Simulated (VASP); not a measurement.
Method: TPSS meta-GGA, VASP's PBE PAW potentials (set 64) (plane waves; VASP).

The input files of a VASP run:

**KPOINTS**
```
Regular mesh
0
gamma
 10 10 10
```

**INCAR**
```
# general
SYSTEM   =  K
PREC     =  Accurate
ENCUT    =  520
LREAL    =  .FALSE.   # projection in real space or not
LASPH    =  .TRUE.   # aspherical one-centre terms

# electronic loop
EDIFF    =  1E-7
NELM     =  100
ALGO     =  Normal   # blocked Davidson
LMIXTAU  =  .TRUE.

# smearing
ISMEAR   =  1   # Methfessel-Paxton
SIGMA    =  0.1   # width (eV)

# functional
METAGGA  =  TPSS

# ions
ISIF     =  2   # forces and stress, cell fixed

# output
LWAVE    =  .FALSE.
LCHARG   =  .FALSE.
```

### POSCAR
```
K
1
   -2.6219983913     2.6219983913     2.6219983913
    2.6219983913    -2.6219983913     2.6219983913
    2.6219983913     2.6219983913    -2.6219983913
K
1
Direct
  0.0000000000   0.0000000000   0.0000000000
```

POTCAR, in this order: K_sv (PBE.64 set). Program: vasp_std.

What VASP printed:

**OSZICAR**
```
...
DAV:  12    -0.739466660667E+01    0.63436E-02   -0.55838E-02   752   0.370E+00    0.101E+00
DAV:  13    -0.740222003525E+01   -0.75534E-02   -0.31907E-02   752   0.254E+00    0.279E-01
DAV:  14    -0.740146720763E+01    0.75283E-03   -0.20470E-03   912   0.486E-01    0.121E-01
DAV:  15    -0.488795042096E+03   -0.48139E+03   -0.47937E+03  1128   0.117E+01    0.827E+01
DAV:  16     0.341442700339E+03    0.83024E+03   -0.19376E+04   992   0.170E+03    0.176E+03
DAV:  17    -0.280650402336E+01   -0.34425E+03   -0.30894E+03  1040   0.381E+02    0.200E+01
DAV:  18    -0.697484946350E+01   -0.41683E+01   -0.11307E+02  1248   0.769E+01    0.680E+01
DAV:  19    -0.715950815874E+01   -0.18466E+00   -0.59012E+00  1104   0.287E+01    0.482E+01
DAV:  20    -0.705250149890E+01    0.10701E+00   -0.92648E-01  1224   0.177E+01    0.441E+01
DAV:  21    -0.483556244247E+01    0.22169E+01   -0.13475E+00   904   0.254E+01    0.416E+01
DAV:  22    -0.745393215210E+01   -0.26184E+01   -0.19668E+00   768   0.269E+01    0.413E+01
DAV:  23    -0.735028405965E+01    0.10365E+00   -0.21003E-01  1144   0.664E+00    0.386E+01
DAV:  24    -0.730957856857E+01    0.40705E-01   -0.42967E-02  1072   0.253E+00    0.368E+01
DAV:  25    -0.735160882947E+01   -0.42030E-01   -0.11354E-01  1112   0.268E+00    0.318E+01
DAV:  26    -0.743220450792E+01   -0.80596E-01   -0.46718E-02   880   0.249E+00    0.231E+01
DAV:  27    -0.744898536128E+01   -0.16781E-01   -0.26700E-02   912   0.185E+00    0.170E+01
DAV:  28    -0.749282019564E+01   -0.43835E-01   -0.10927E-02   848   0.134E+00    0.134E+01
DAV:  29    -0.744637621032E+01    0.46444E-01   -0.12354E-02   768   0.163E+00    0.986E+00
DAV:  30    -0.747596469117E+01   -0.29588E-01   -0.13383E-02   768   0.138E+00    0.777E+00
DAV:  31    -0.746745590072E+01    0.85088E-02   -0.49177E-02   752   0.242E+00    0.533E+00
DAV:  32    -0.218258368643E+06   -0.21825E+06   -0.21749E+06   808   0.796E+02    0.469E+01
DAV:  33     0.416140437241E+03    0.21867E+06   -0.13732E+04   784   0.160E+03    0.434E+03
DAV:  34    -0.121872655194E+03   -0.53801E+03   -0.40989E+03  1104   0.481E+02    0.174E+03
DAV:  35    -0.444607122609E+02    0.77412E+02   -0.25377E+02  1504   0.108E+02    0.104E+03
DAV:  36    -0.998620205229E+01    0.34475E+02   -0.21666E+02   832   0.158E+02    0.560E+02
DAV:  37    -0.129765396969E+02   -0.29903E+01   -0.28190E+01  1264   0.769E+01    0.278E+02
DAV:  38    -0.101528280600E+02    0.28237E+01   -0.15504E+00  1040   0.192E+01    0.184E+02
DAV:  39    -0.113172444485E+02   -0.11644E+01   -0.44803E+00   928   0.250E+01    0.125E+02
DAV:  40    -0.101276353597E+02    0.11896E+01   -0.26644E+00   816   0.253E+01    0.693E+01
DAV:  41    -0.911923820112E+01    0.10084E+01   -0.13004E+00  1104   0.178E+01    0.529E+01
DAV:  42    -0.937132934044E+01   -0.25209E+00   -0.16316E-01  1160   0.554E+00    0.392E+01
DAV:  43    -0.881342082576E+01    0.55791E+00   -0.19648E-01  1048   0.529E+00    0.311E+01
DAV:  44    -0.794034685029E+01    0.87307E+00   -0.81790E-01  1272   0.987E+00    0.241E+01
DAV:  45    -0.769430933810E+01    0.24604E+00   -0.30076E-01  1016   0.603E+00    0.147E+01
DAV:  46    -0.748538459520E+01    0.20892E+00   -0.28885E-01  1144   0.514E+00    0.981E+00
DAV:  47    -0.746107120640E+01    0.24313E-01   -0.26566E-01   888   0.561E+00    0.436E+00
DAV:  48    -0.277848477873E+05   -0.27777E+05   -0.27378E+05  1160   0.106E+02    0.220E+02
DAV:  49     0.356414425564E+03    0.28141E+05   -0.15605E+04  1080   0.158E+03    0.505E+03
DAV:  50    -0.233643827246E+03   -0.59006E+03   -0.31244E+03   808   0.594E+02    0.419E+03
DAV:  51    -0.402193112097E+02    0.19342E+03   -0.19849E+03  1240   0.198E+02    0.650E+02
DAV:  52    -0.349933227870E+02    0.52260E+01   -0.74528E+02   952   0.228E+02    0.212E+02
DAV:  53    -0.106427906731E+02    0.24351E+02   -0.33680E+01   976   0.730E+01    0.993E+01
DAV:  54    -0.824072737972E+01    0.24021E+01   -0.27535E+01  1400   0.406E+01    0.109E+01
DAV:  55    -0.739509614381E+01    0.84563E+00   -0.30493E+00  1144   0.271E+01    0.306E+01
DAV:  56    -0.668088891140E+01    0.71421E+00   -0.21258E+00  1184   0.228E+01    0.165E+01
DAV:  57    -0.735446509525E+01   -0.67358E+00   -0.14606E+00  1120   0.166E+01    0.135E+01
DAV:  58    -0.739906701191E+01   -0.44602E-01   -0.79281E-02  1200   0.330E+00    0.107E+01
DAV:  59    -0.745797520515E+01   -0.58908E-01   -0.12620E-01  1120   0.383E+00    0.899E+00
DAV:  60    -0.742405766627E+01    0.33918E-01   -0.14295E-02   832   0.163E+00    0.830E+00
DAV:  61    -0.739783630656E+01    0.26221E-01   -0.23340E-02   800   0.224E+00    0.908E+00
DAV:  62    -0.740772775623E+01   -0.98914E-02   -0.94753E-03   768   0.133E+00    0.943E+00
DAV:  63    -0.739283022630E+01    0.14898E-01   -0.33361E-03   792   0.672E-01    0.911E+00
DAV:  64    -0.741394730131E+01   -0.21117E-01   -0.27620E-03   752   0.636E-01    0.916E+00
DAV:  65    -0.743170649001E+01   -0.17759E-01   -0.37024E-03   752   0.795E-01    0.887E+00
DAV:  66    -0.740552084452E+01    0.26186E-01   -0.53065E-02   992   0.251E+00    0.990E+00
DAV:  67    -0.742789492638E+01   -0.22374E-01   -0.79636E-03   752   0.121E+00    0.965E+00
DAV:  68    -0.743008060813E+01   -0.21857E-02   -0.18895E-02   752   0.173E+00    0.648E+00
DAV:  69    -0.739388193591E+01    0.36199E-01   -0.10980E-02   760   0.121E+00    0.504E+00
DAV:  70    -0.740417950598E+01   -0.10298E-01   -0.74679E-03   752   0.111E+00    0.409E+00
DAV:  71    -0.742070292916E+01   -0.16523E-01   -0.56493E-03   752   0.965E-01    0.301E+00
DAV:  72    -0.740493501205E+01    0.15768E-01   -0.36867E-03   752   0.806E-01    0.234E+00
DAV:  73    -0.741168605733E+01   -0.67510E-02   -0.28001E-03   752   0.714E-01    0.215E+00
DAV:  74    -0.741502314554E+01   -0.33371E-02   -0.30247E-03   752   0.668E-01    0.175E+00
DAV:  75    -0.741596589301E+01   -0.94275E-03   -0.16130E-03   752   0.484E-01    0.122E+00
DAV:  76    -0.741529229159E+01    0.67360E-03   -0.44908E-03   752   0.776E-01    0.137E+00
DAV:  77    -0.741704184457E+01   -0.17496E-02   -0.19270E-03   752   0.510E-01    0.114E+00
DAV:  78    -0.741583314348E+01    0.12087E-02   -0.31511E-03   752   0.915E-01    0.575E-01
DAV:  79    -0.742026297313E+01   -0.44298E-02   -0.17228E-03   752   0.702E-01    0.545E-01
DAV:  80    -0.741989098432E+01    0.37199E-03   -0.16030E-04   784   0.202E-01    0.487E-01
DAV:  81    -0.742007884766E+01   -0.18786E-03   -0.27714E-05   848   0.735E-02    0.472E-01
DAV:  82    -0.742009259522E+01   -0.13748E-04   -0.18285E-05   768   0.640E-02    0.469E-01
DAV:  83    -0.742013351867E+01   -0.40923E-04   -0.29952E-06   944   0.251E-02    0.466E-01
DAV:  84    -0.741992790244E+01    0.20562E-03   -0.64714E-06   768   0.357E-02    0.458E-01
DAV:  85    -0.742002382523E+01   -0.95923E-04   -0.97369E-07   784   0.149E-02    0.456E-01
DAV:  86    -0.741996974083E+01    0.54084E-04   -0.12995E-06   760   0.149E-02    0.448E-01
DAV:  87    -0.741993234581E+01    0.37395E-04   -0.68617E-06   752   0.398E-02    0.444E-01
DAV:  88    -0.741579409958E+01    0.41382E-02   -0.68296E-04   752   0.312E-01    0.439E-01
DAV:  89    -0.741018565107E+01    0.56084E-02   -0.11556E-03   752   0.354E-01    0.330E-01
DAV:  90    -0.740451792086E+01    0.56677E-02   -0.85692E-04   752   0.313E-01    0.223E-01
DAV:  91    -0.739941236857E+01    0.51056E-02   -0.27548E-03   752   0.614E-01    0.368E-02
DAV:  92    -0.739794384737E+01    0.14685E-02   -0.11175E-03   752   0.461E-01    0.213E-02
DAV:  93    -0.739784921186E+01    0.94636E-04   -0.19709E-04   752   0.186E-01    0.520E-03
DAV:  94    -0.739794918616E+01   -0.99974E-04   -0.17158E-04   752   0.172E-01    0.425E-03
DAV:  95    -0.739829391784E+01   -0.34473E-03   -0.29587E-05   784   0.740E-02    0.230E-03
DAV:  96    -0.739825258350E+01    0.41334E-04   -0.31186E-06   824   0.212E-02    0.256E-03
DAV:  97    -0.739831171415E+01   -0.59131E-04   -0.47297E-06   752   0.302E-02    0.950E-04
DAV:  98    -0.739834997516E+01   -0.38261E-04   -0.12186E-05   752   0.427E-02    0.504E-04
DAV:  99    -0.739835015379E+01   -0.17863E-06   -0.37630E-07   880   0.613E-03    0.203E-04
DAV: 100    -0.739835055787E+01   -0.40408E-06   -0.93412E-08   792   0.314E-03
   1 F= -.73983506E+01 E0= -.73979869E+01  d E =-.109112E-02
```

**OUTCAR**
```
------------------------ aborting loop EDIFF was not reached (unconverged)  ----------------------------
  FORCE on cell =-STRESS in cart. coord.  units (eV):
  Direction    XX          YY          ZZ          XY          YZ          ZX
  --------------------------------------------------------------------------------------
  Total        0.1127189      0.1127189      0.1127189      0.0000000      0.0000000     -0.0000000
  in kB        2.5046684      2.5046684      2.5046684      0.0000000      0.0000000     -0.0000000
  external PRESSURE =       2.5046684 kB  Pullay stress =       0.0000000 kB
  volume of cell :       72.10
      direct lattice vectors                 reciprocal lattice vectors
    -2.621998391  2.621998391  2.621998391     0.000000000  0.190694244  0.190694244
     2.621998391 -2.621998391  2.621998391     0.190694244  0.000000000  0.190694244
     2.621998391  2.621998391 -2.621998391     0.190694244  0.190694244  0.000000000
 POSITION                                       TOTAL-FORCE (eV/Angst)
 -----------------------------------------------------------------------------------
      0.00000      0.00000      0.00000        -0.000000      0.000000      0.000000
 -----------------------------------------------------------------------------------
    total drift:                               -0.000000     -0.000000      0.000000
  FREE ENERGIE OF THE ION-ELECTRON SYSTEM (eV)
  ---------------------------------------------------
  free  energy   TOTEN  =        -7.3983505579 eV

  energy  without entropy=       -7.3972594374  energy(sigma->0) =       -7.39798685
```
(Selected blocks of OUTCAR.)

**stdout**
```
...
DAV:  81    -0.742007884766E+01   -0.18786E-03   -0.27714E-05   848   0.735E-02    0.472E-01
DAV:  82    -0.742009259522E+01   -0.13748E-04   -0.18285E-05   768   0.640E-02    0.469E-01
DAV:  83    -0.742013351867E+01   -0.40923E-04   -0.29952E-06   944   0.251E-02    0.466E-01
DAV:  84    -0.741992790244E+01    0.20562E-03   -0.64714E-06   768   0.357E-02    0.458E-01
DAV:  85    -0.742002382523E+01   -0.95923E-04   -0.97369E-07   784   0.149E-02    0.456E-01
DAV:  86    -0.741996974083E+01    0.54084E-04   -0.12995E-06   760   0.149E-02    0.448E-01
DAV:  87    -0.741993234581E+01    0.37395E-04   -0.68617E-06   752   0.398E-02    0.444E-01
DAV:  88    -0.741579409958E+01    0.41382E-02   -0.68296E-04   752   0.312E-01    0.439E-01
DAV:  89    -0.741018565107E+01    0.56084E-02   -0.11556E-03   752   0.354E-01    0.330E-01
DAV:  90    -0.740451792086E+01    0.56677E-02   -0.85692E-04   752   0.313E-01    0.223E-01
DAV:  91    -0.739941236857E+01    0.51056E-02   -0.27548E-03   752   0.614E-01    0.368E-02
DAV:  92    -0.739794384737E+01    0.14685E-02   -0.11175E-03   752   0.461E-01    0.213E-02
DAV:  93    -0.739784921186E+01    0.94636E-04   -0.19709E-04   752   0.186E-01    0.520E-03
DAV:  94    -0.739794918616E+01   -0.99974E-04   -0.17158E-04   752   0.172E-01    0.425E-03
DAV:  95    -0.739829391784E+01   -0.34473E-03   -0.29587E-05   784   0.740E-02    0.230E-03
DAV:  96    -0.739825258350E+01    0.41334E-04   -0.31186E-06   824   0.212E-02    0.256E-03
DAV:  97    -0.739831171415E+01   -0.59131E-04   -0.47297E-06   752   0.302E-02    0.950E-04
DAV:  98    -0.739834997516E+01   -0.38261E-04   -0.12186E-05   752   0.427E-02    0.504E-04
DAV:  99    -0.739835015379E+01   -0.17863E-06   -0.37630E-07   880   0.613E-03    0.203E-04
DAV: 100    -0.739835055787E+01   -0.40408E-06   -0.93412E-08   792   0.314E-03

 -----------------------------------------------------------------------------
|                                                                             |
|           W    W    AA    RRRRR   N    N  II  N    N   GGGG   !!!           |
|           W    W   A  A   R    R  NN   N  II  NN   N  G    G  !!!           |
|           W    W  A    A  R    R  N N  N  II  N N  N  G       !!!           |
|           W WW W  AAAAAA  RRRRR   N  N N  II  N  N N  G  GGG   !            |
|           WW  WW  A    A  R   R   N   NN  II  N   NN  G    G                |
|           W    W  A    A  R    R  N    N  II  N    N   GGGG   !!!           |
|                                                                             |
|     The electronic self-consistency was not achieved in the given           |
|     number of steps (NELM). The forces and other quantities evaluated       |
|     might not be reliable so examine the results carefully. If you find     |
|     spurious results, we suggest increasing NELM, if you were close to      |
|     convergence or switching to a different ALGO or adjusting the           |
|     density mixing parameters otherwise.                                    |
|                                                                             |
 -----------------------------------------------------------------------------

   1 F= -.73983506E+01 E0= -.73979869E+01  d E =-.109112E-02
```

Convergence was not reached.

The compound is K in the bcc structure. This cell is one point of a volume scan, at 0.94 of the reference volume.
